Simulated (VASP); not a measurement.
Energy against volume of EuS (rock salt). Computed with RPBE GGA, VASP's PBE PAW potentials (set 64) (plane waves; VASP). Run with 520 eV cut-off, 8×8×8 Γ-centred mesh, Gaussian smearing of 0.050 eV, potentials Eu_2 S.

The 4f electrons are frozen in the core of the lanthanide potential, so 4f levels, which can set the real gap, and their magnetism are missing.

```json
[
 {"V (Å³/atom)": "24.813", "E (eV/atom)": "-4.97341"},
 {"V (Å³/atom)": "25.605", "E (eV/atom)": "-4.98648"},
 {"V (Å³/atom)": "26.397", "E (eV/atom)": "-4.99062"},
 {"V (Å³/atom)": "27.189", "E (eV/atom)": "-4.98713"}
]
```

Problem. Fit these four points and predict the energy of the run at 27.981 Å³/atom.

Solution. A cubic in V^(−2/3), the third-order Birch-Murnaghan form, passes through the four points with V0 = 26.41 Å³/atom and B0 = 51 GPa, and gives -4.9771 eV/atom there. The run gave -4.9771 eV/atom, -0.0 meV/atom from the fit; all five points give B0 = 51 GPa.

The compound is EuS in the rock salt structure. It was relaxed first.
